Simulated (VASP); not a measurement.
VASP runs on BeSe (space group F-43m) share one base input (PBE GGA, plane waves, VASP's PBE PAW potentials (set 64)) and change the settings named in each case.

### INCAR
```
ALGO = Normal
EDIFF = 1E-6
ENCUT = 300
GGA = PE
ISIF = 2
ISMEAR = 0
LASPH = T
LCHARG = F
LMAXMIX = 4
LREAL = F
LWAVE = F
NELM = 100
PREC = Accurate
SIGMA = 0.01
SYSTEM = BeSe
```

File KPOINTS:
```
Automatic mesh
0
Gamma
11 11 11
0 0 0
```

File POSCAR:
```
BeSe
1
    0.0000000000     2.5986990000     2.5986990000
    2.5986990000     0.0000000000     2.5986990000
    2.5986990000     2.5986990000     0.0000000000
Be Se
1 1
Direct
  0.0000000000   0.0000000000   0.0000000000
  0.2500000000   0.2500000000   0.2500000000
```

POTCAR, in this order: Be Se (PBE.64 set). Program: vasp_std.

```tsv
change	E(σ→0) (eV/atom)	pressure (GPa)
base run	-4.4286	-0.65
GGA = PS	-4.7182	-2.66
GGA_COMPAT = .FALSE., LNONCOLLINEAR = .TRUE., LSORBIT = .TRUE., MAGMOM = 0.0 0.0 0.0 0.0 0.0 0.0, program vasp_ncl	-4.4369	-0.63
KPOINTS 6×6×6 Γ-centred mesh	-4.4265	-0.61
```
 Energies of different potentials or functionals have different zeros.  At 300 eV the pressure can carry a Pulay error.

Left out are runs that ran out of time, are held back, or changed the cell or the kind of run, fixed moments of cells without a moment, rows past the twelfth, gaps on odd meshes, pressures of charged cells and columns that move by less than the noise.

The structure comes from a computed database's BeSe entry; how it stands against other phases isn't given here. The cell was not relaxed at this level, its lattice was scaled by up to 2.5 %.
